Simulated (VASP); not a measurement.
Crystal: CaH2PdO6.

```
H Ca Pd O
1.0
     0.00000    3.49844    3.49844
     3.49844    0.00000    3.49844
     3.49844    3.49844    0.00000
H Ca Pd O
2 1 1 6
Direct
  0.25000 0.25000 0.25000
  0.75000 0.75000 0.75000
  0.50000 0.50000 0.50000
  0.00000 0.00000 0.00000
  0.76700 0.23300 0.23300
  0.23300 0.76700 0.23300
  0.23300 0.76700 0.76700
  0.76700 0.23300 0.76700
  0.23300 0.23300 0.76700
  0.76700 0.76700 0.23300
```

The cell was built by a generator and needn't be a form met in nature.

Base run:

```yaml
Program: VASP 6.6.1
Functional: PBE
Potentials_or_basis: VASP PAW PBE potentials, release 64 (H, Ca_sv, Pd, O)
Cutoff: 520 eV
k_mesh: 5 × 5 × 5, shifted
Occupations: fermi-dirac, width 0.1 eV
Spin: no spin polarisation
```

Its results: band gap on the k mesh none (metal or under the smearing width); pressure 121.8 GPa; largest force 5.592 eV/Å.

Question: The run is repeated on the same cell with these changes: k mesh from 5 × 5 × 5, shifted to 5 × 5 × 5; occupations from fermi-dirac, width 0.1 eV to tetrahedron. What comes out?

Answer: Band gap on the k mesh none (metal or under the smearing width); pressure 121.4 GPa; largest force 5.488 eV/Å.

Caveats: the pressure on the cell as given is tens of GPa; forces of over 1 eV/Å show positions far from the minimum, so gaps and moduli don't describe the material at rest; tetrahedron occupations give inexact forces and stress in metals (some runs).

Time and hardware: of two timed runs behind this (PBE single point; inputs of 10 atoms), the shorter needed 76 s of wall time and the longer 99 s, on one MPI rank of Intel Xeon Platinum 8259CL (Skylake/Cascade Lake). Launch command: `mpirun -np 1 vasp_std > vasp.out`. The hosts were shared with other jobs.
